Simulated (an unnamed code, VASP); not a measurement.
## CdPbS3 in two plane-wave programs

Aim: how closely do two programs agree when they are given the same cell, functional and k mesh? The cell is generated by rule, not measured, and may not be a known phase. The cell is taken from a series of runs on this material, whose earlier steps may have relaxed, scaled, displaced or heated it; both programs get it as it stands.

Method: plane waves, with VASP 6.6.1 beside it; r2SCAN, in the unnamed code.

The structure was built from a prototype and need not be the compound's stable phase.

## (1) The structure

It takes space group R-3c (No. 167, trigonal). The conventional cell has a = 6.927 Å, b = 6.927 Å, c = 17.575 Å, α = 90.00°, β = 90.00°, γ = 120.00°. Cd has 3 S at 2.49 Å nearest. Nearest to Pb lie 6 S at 2.66 Å. Nearest to S lie 1 Cd at 2.49 Å and 2 Pb at 2.66 Å. Farther neighbours and most contacts between anions are not listed.

## (2) the unnamed code: relaxation of cell and atoms, r2SCAN

The unnamed code runs on its PAW soft_1 files.

The relaxed volume is the usual yardstick between codes: in a stiff, nearly cubic crystal its relative difference is about their pressure difference at one cell divided by the bulk modulus.

The input, input.yaml:

```yaml
crystal:
  lattice:
    - [3.463415688, 1.9996039798, 5.8584361082]
    - [-3.463415688, 1.9996039798, 5.8584361082]
    - [0.0, -3.9992079596, 5.8584361082]
  atoms:
    - { symbol: Cd, position: [0.75, 0.75, 0.75] }
    - { symbol: Cd, position: [0.25, 0.25, 0.25] }
    - { symbol: Pb, position: [0.5, 0.5, 0.5] }
    - { symbol: Pb, position: [0.0, 0.0, 0.0] }
    - { symbol: S, position: [0.6092674148, 0.25, 0.8907325852] }
    - { symbol: S, position: [0.3907325852, 0.75, 0.1092674148] }
    - { symbol: S, position: [0.8907325852, 0.6092674148, 0.25] }
    - { symbol: S, position: [0.1092674148, 0.3907325852, 0.75] }
    - { symbol: S, position: [0.25, 0.8907325852, 0.6092674148] }
    - { symbol: S, position: [0.75, 0.1092674148, 0.3907325852] }
kpoints:
  mp_grid: { grid: [6, 6, 6] }
hamiltonian:
  xc: r2scan
  pseudopotentials: { kind: paw, paw: { folder: soft_1 } }
scf:
  occupations: { method: methfessel_paxton, width: 0.2 }
output:
  forces: true
  stress: true
  eigenvalues: true
relax:
  adjacent_minimum: "off"
  f_tol: 0.001
  max_steps: 60
  cell: { stress_tol: 0.01 }
```

The run is started by

```console
> dft run input.yaml --threads 4 --pin off --max-ram 16384MiB --backend cpu --events-out ev --progress --plain --runs-dir out
```

Numbers of over 12 decimals in the logs are rounded to 6 here.

The program printed:

```text
Engine: dft, aarch64-unknown-linux-gnu
Pseudopotentials: kind: paw
Pseudopotential: Cd, paw, valence charge 20, recommended cutoff 500 eV (meta_gga), soft_1/Cd.paw
Pseudopotential: Pb, paw, valence charge 14, recommended cutoff 500 eV (meta_gga), soft_1/Pb.paw
Pseudopotential: S, paw, valence charge 6, recommended cutoff 500 eV (meta_gga), soft_1/S.paw
Functional definition: r2SCAN
  parameter k0 = 0.174
  parameter k1 = 0.065
  parameter a1 = 4.9479
  exchange = r2scan_x(k0 = k0, k1 = k1, a1 = a1)
  correlation = r2scan_c
Crystal: 10 atoms, lattice volume = 243.434 Å³
Basis set: ecut = 500 eV, 6165 PW (Γ), exchange–correlation on 216×216×216 points (64 copies of the dense FFT grid, shifted against one another)
Bands: 63, of which v1, the nominal top of the filled ones, is band 52 counted from 1 (51 counted from 0)
Symmetry: 12 space group operations
Space group: R-3c (ITA 167), of the structure as read, at distance tolerance 6.2e-5 Å
k-points: 32 of 216
Non-local potential: Cd, projectors of the file, l = 0: 3, l = 1: 2, l = 2: 2, l = 3: 1
Non-local potential: Pb, projectors of the file, l = 0: 2, l = 1: 2, l = 2: 2, l = 3: 1
Non-local potential: S, projectors of the file, l = 0: 2, l = 1: 2, l = 2: 1
PAW form: soft (Blöchl's): semilocal exchange-correlation on the pseudo side does not see the compensation charge
PAW frozen core: Cd, regenerated for the run's functional (the file was generated under x = pbe(κ = 0.804, μ = 0.219515), c = pbe(β = 0.066725))
PAW frozen core: Pb, regenerated for the run's functional (the file was generated under x = pbe(κ = 0.804, μ = 0.219515), c = pbe(β = 0.066725))
PAW frozen core: S, regenerated for the run's functional (the file was generated under x = pbe(κ = 0.804, μ = 0.219515), c = pbe(β = 0.066725))
PAW one-centre angular grid: Cd, 590 points (default); XC on 160 Gauss nodes
PAW one-centre angular grid: Pb, 590 points (default); XC on 160 Gauss nodes
PAW one-centre angular grid: S, 302 points (default); XC on 160 Gauss nodes
Initial density: superposition of atomic densities (chi_scale 0.1, normalization cell, long waves kept (reshape's long-wave potential 0.03 eV rms))
Initial wavefunctions: pseudopotential atomic-orbital guess
Functional: x = r2scan, c = r2scan; τ floored in thin density (d = 2e-4 eV/Å³)
SCF iter   1: F=—  HF=-45821.851564 eV  |F-HF|=—  |Δ(HF+E_count)|=         —  Δρ=4.87e-2  dr2=9.04e0  dr2_τ=6.86e-2  ethr=3.10e-3  ⟨swp⟩=9.7  Hψ=9550  notcnv=0
preconditioner: auto → Kerker (q_TF=auto, 2.368 Å⁻¹)  [metal: Δε(μ)=0.079 eV  Ē_g=13.023 eV  σ=0.200 eV  W_gap=0.33  n_scr=58 (ndim 8)  ℏωp=22.3 eV  f_vac=0.000  D(μ)=0.95/eV (n_scr^D=0)]
SCF iter   2: F=—  HF=-45820.012820 eV  |F-HF|=—  |Δ(HF+E_count)|=    1.84e0  S|Δr|=    0.00e0  Δρ=2.46e-2  dr2=3.00e0  dr2_τ=5.20e-2  ethr=3.10e-3  ⟨swp⟩=3.0  Hψ=4910  notcnv=0  defer=126
SCF iter   3: F=—  HF=-45819.439757 eV  |F-HF|=—  |Δ(HF+E_count)|=   5.73e-1  S|Δr|=    0.00e0  Δρ=7.44e-3  dr2=3.93e-1  dr2_τ=5.54e-3  ethr=2.88e-3  ⟨swp⟩=3.1  Hψ=2776  notcnv=0  defer=126
SCF iter   4: F=—  HF=-45819.380410 eV  |F-HF|=—  |Δ(HF+E_count)|=   5.93e-2  S|Δr|=    0.00e0  Δρ=2.71e-3  dr2=2.61e-2  dr2_τ=4.34e-4  ethr=3.78e-4  ⟨swp⟩=3.3  Hψ=3959  notcnv=0  defer=97
SCF iter   5: F=—  HF=-45819.380518 eV  |F-HF|=—  |Δ(HF+E_count)|=   1.08e-4  S|Δr|=    0.00e0  Δρ=9.06e-4  dr2=3.14e-3  dr2_τ=9.04e-5  ethr=2.51e-5  ⟨swp⟩=2.9  Hψ=4127  notcnv=0  defer=97
SCF iter   6: F=—  HF=-45819.380227 eV  |F-HF|=—  |Δ(HF+E_count)|=   2.91e-4  S|Δr|=    0.00e0  Δρ=3.07e-4  dr2=3.96e-4  dr2_τ=1.24e-5  ethr=3.02e-6  ⟨swp⟩=2.8  Hψ=3978  notcnv=0  defer=97
SCF iter   7: F=—  HF=-45819.380307 eV  |F-HF|=—  |Δ(HF+E_count)|=   8.03e-5  S|Δr|=    0.00e0  Δρ=9.88e-5  dr2=2.93e-5  dr2_τ=1.13e-6  ethr=3.80e-7  ⟨swp⟩=2.1  Hψ=2844  notcnv=0  defer=97
SCF iter   8: F=—  HF=-45819.380244 eV  |F-HF|=—  |Δ(HF+E_count)|=   6.28e-5  S|Δr|=    0.00e0  Δρ=2.23e-5  dr2=1.54e-6  dr2_τ=2.87e-8  ethr=2.82e-8  ⟨swp⟩=2.0  Hψ=3569  notcnv=0  defer=99
SCF iter   9: F=—  HF=-45819.380245 eV  |F-HF|=—  |Δ(HF+E_count)|=   4.28e-7  S|Δr|=    0.00e0  Δρ=5.77e-6  dr2=1.46e-7  dr2_τ=2.90e-9  ethr=1.48e-9  ⟨swp⟩=2.0  Hψ=3091  notcnv=0  defer=99
SCF iter  10: F=-45819.380245 eV  HF=-45819.380245 eV  |F-HF|=2.27e-9  |Δ(HF+E_count)|=   3.61e-8  S|Δr|=    0.00e0  Δρ=1.98e-6  dr2=1.47e-8  dr2_τ=5.46e-10  ethr=9.62e-11  ⟨swp⟩=15.8  Hψ=10534  notcnv=0
SCF 1 converged in 10 iterations: F = -45819.380245 eV  dr2 = 1.47e-8
  greatest PAW one-centre occupation: 1.002 electrons in one spin orbital (limit 2), on the Cd atom at site 1 (counted from 0), in its partial waves of l = 0
relax step   1: F+E_penalty+E_count = -45819.38024484 eV  Δ(F+E_penalty+E_count) = +0.000e0 eV  max|allowed force component| = 9.287e-4 eV/Å  Δτ_max = 0.0000 Å  P = +0.011 GPa  Ω = 243.434 Å³  (10 SCF iters, dr2 threshold 1.00e-7 eV, accepted)
[...]
relax step   2: F+E_penalty+E_count = -45819.38022627 eV  Δ(F+E_penalty+E_count) = +1.857e-5 eV  max|allowed force component| = 5.776e-4 eV/Å  Δτ_max = 0.0003 Å  P = -0.009 GPa  Ω = 243.540 Å³  energy of the carried Pulay correction = -2.414e-5 eV  (6 SCF iters, dr2 threshold 1.05e-9 eV, accepted)
[...]
relax step   3: F+E_penalty+E_count = -45819.38025393 eV  Δ(F+E_penalty+E_count) = -2.766e-5 eV  max|allowed force component| = 5.801e-4 eV/Å  Δτ_max = 0.0000 Å  P = -0.009 GPa  Ω = 243.540 Å³  stress off target by 9.12e-3 GPa  SCF on the basis re-selected at this cell (its energy is not comparable with the rows above)  (5 SCF iters)
basis re-selected at this cell: Δ(F+E_penalty+E_count) = -2.766e-5 eV, ΔP = +0.000 GPa vs the last step (what re-selecting the basis moved, of the pressure what is left beyond the Pulay correction that the steps carried, after the strain that the cell walked since its last selection, with what the two solves' SCF thresholds leave and, on support functions, any second-order correction that the steps lacked; it is no m [...]
SCF converged after 5 iterations
Stability not checked: this state was not tested for a lower state beside it, because cold or Methfessel-Paxton smearing, or corrected tetrahedra, fill the levels in a way that the test cannot read (fill_not_monotonic; see scf.lower_state_search)
Free energy (F): -45819.380254 eV
Harris-Foulkes:  -45819.380254 eV  (|F-HF|=7.28e-12)
Internal energy: -45819.411278 eV  (E = F + TS)
E sigma→0 (E₀):  -45819.388010 eV
Entropy (-TS):   0.031024 eV (3.102 meV/atom)
Fermi energy:    6.567563 eV
Step filling:    the computed levels leave a gap of 0.0783 eV = 0.4 smearing widths at the electron count; against every level under it full and every level over it empty, smearing changes F+E_penalty+E_count by +10.303 meV and its σ→0 estimate by +2.547 meV
--- Per-component energies (eV) ---
  E_band       = -1246.391094
  E_kinetic    = 2095.386271
  E_local      = -11138.006491  (includes V_loc(G=0)·N_el)
  E_nonlocal   = 1069.321194
  E_hartree    = 4853.217256
  E_xc         = -1176.816562
  E_vxc        = -1254.568341  (∫ρ·V_xc dr)
  E_paw        = -32804.248859  (= ΣΔE_a)
  E_vpaw       = -1800.741589  (= ΣTr[D̂ρ^β])
  E_aug_tail   = 0.000000  (compensation charges beyond the density's cutoff)
  E_vtau       = 75.783251  (kinetic-family band-sum trace: ∫τ·v_τ [+ j·A + Jᵃ·Aᵃ] dr)
  E_ewald      = -8718.406561
  E_core_change = 0.142474  (= ΣΔE_core)
  E_smearing   = 0.031024  (= −TS)
  E_closure    = 0.000000  (closes the sum)
  Σ components = -45819.380254   (vs F -45819.380254, Δ=0.00e0)
--- Forces (eV/Å), atoms counted from 1 ---
  atom   1  Cd    -0.00000000     0.00000000     0.00000000
  atom   2  Cd     0.00000000    -0.00000000    -0.00000000
  atom   3  Pb    -0.00000000    -0.00000000     0.00000000
  atom   4  Pb     0.00000000     0.00000000    -0.00000000
  atom   5  S     -0.00029003    -0.00050234    -0.00000000
  atom   6  S      0.00029003     0.00050234    -0.00000000
  atom   7  S      0.00058005    -0.00000000     0.00000000
  atom   8  S     -0.00058005     0.00000000     0.00000000
  atom   9  S     -0.00029003     0.00050234    -0.00000000
  atom  10  S      0.00029003    -0.00050234     0.00000000
  max |Σ_I F_I| component: 1.62e-17 eV/Å
--- Stress (GPa, compression-positive) ---
       -0.008235       0.000000      -0.000000
        0.000000      -0.008235      -0.000000
       -0.000000      -0.000000      -0.009123
  P = ⅓ Tr σ = -0.0085 GPa (-0.085 kbar)
--- Band table (eV; the first three rows and the last of 32) ---
  k-point 0: bands = [... 48 lower, 6.3231, 6.3231, 6.3318, 6.3318, 6.6345, 9.4439, 9.5648, 10.2944, ... 7 higher]
  k-point 1: bands = [... 48 lower, 6.1542, 6.2248, 6.3603, 6.5343, 6.6867, 8.8302, 10.0089, 10.2035, ... 7 higher]
  k-point 2: bands = [... 48 lower, 5.9184, 6.1457, 6.3519, 6.5031, 7.0049, 7.8948, 10.4322, 10.6255, ... 7 higher]
  k-point 31: bands = [... 48 lower, 6.2331, 6.2331, 6.2331, 6.2331, 7.0182, 7.0182, 10.6493, 10.6493, ... 7 higher]
--- Relaxed structure (2 steps of the walk, 2 accepted, 1 SCFs on fresh bases) ---
  F+E_penalty+E_count = -45819.38025393 eV   max|allowed force component| = 5.801e-4 eV/Å   (the final SCF, on the basis selected at the relaxed cell)
  cell:  # Å, volume = 243.5403 Å³
    - [3.463170, 1.999462, 5.861823]
    - [-3.463170, 1.999462, 5.861823]
    - [0, -3.998924, 5.861823]
  atoms:
    - { symbol: Cd, position: [0.750000, 0.750000, 0.750000] }
    - { symbol: Cd, position: [0.250000, 0.250000, 0.250000] }
    - { symbol: Pb, position: [0.500000, 0.500000, 0.500000] }
    - { symbol: Pb, position: [0, 0, 0] }
    - { symbol: S, position: [0.609317, 0.250000, 0.890683] }
    - { symbol: S, position: [0.390683, 0.750000, 0.109317] }
    - { symbol: S, position: [0.890683, 0.609317, 0.250000] }
    - { symbol: S, position: [0.109317, 0.390683, 0.750000] }
    - { symbol: S, position: [0.250000, 0.890683, 0.609317] }
    - { symbol: S, position: [0.75, 0.109317, 0.390683] }
```

Wall time 62 s (4 threads of Arm Neoverse V1, shared host); peak memory 1.5 GiB.

(Part 1 of 2 ends here.)

[Lines on the potential files, build, host, timing and source positions are cut from VASP's logs without a mark.]

[Logs are printed without paths, hosts, clocks, repeated set-up lines and the standing remarks that a program may print on its own settings, such as how far it seeks lower states.]

[Hosts, paths, dates, database ids (printed as entryN), source tags and the programs' standing remarks are cut or masked in the printed files.]

[VASP runs that did not converge can be left out without a line of their own.]
